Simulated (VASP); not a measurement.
Consider the following.

```
SnO2
1.0
    4.72884     0.00000     0.00000
    0.00000     4.72884     0.00000
    0.00000     0.00000     3.19616
Sn O
2 4
Direct
  0.00000   0.00000   0.00000
  0.50000   0.50000   0.50000
  0.30598   0.30598   0.00000
  0.80598   0.19402   0.50000
  0.19402   0.80598   0.50000
  0.69402   0.69402   0.00000
```

These are LDA (Ceperley-Alder, Perdew-Zunger), VASP's LDA PAW potentials (set 64) (plane waves; VASP 6.6.1) values and carry that method's errors. Numerical set-up: 520 eV cut-off, 5×5×8 Γ-centred mesh, tetrahedra with Blöchl corrections, potentials Sn_d O.

The cores are frozen, which limits the accuracy of field gradients.

**Question.** Give the principal components of the electric field gradient (V/Å²) and the asymmetry η at each nucleus.

**Answer.** 
| atom | Vxx | Vyy | Vzz | η |
|---|---|---|---|---|
| Sn1 | -49.7 | -11.2 | 60.9 | 0.63 |
| Sn2 | -49.7 | -11.2 | 60.9 | 0.63 |
| O3 | 58.1 | 47.0 | -105.1 | 0.105 |
| O4 | 58.1 | 47.0 | -105.1 | 0.105 |
| O5 | 58.1 | 47.0 | -105.1 | 0.105 |
| O6 | 58.1 | 47.0 | -105.1 | 0.105 |

The compound is SnO2 in the rutile structure. It was relaxed first.
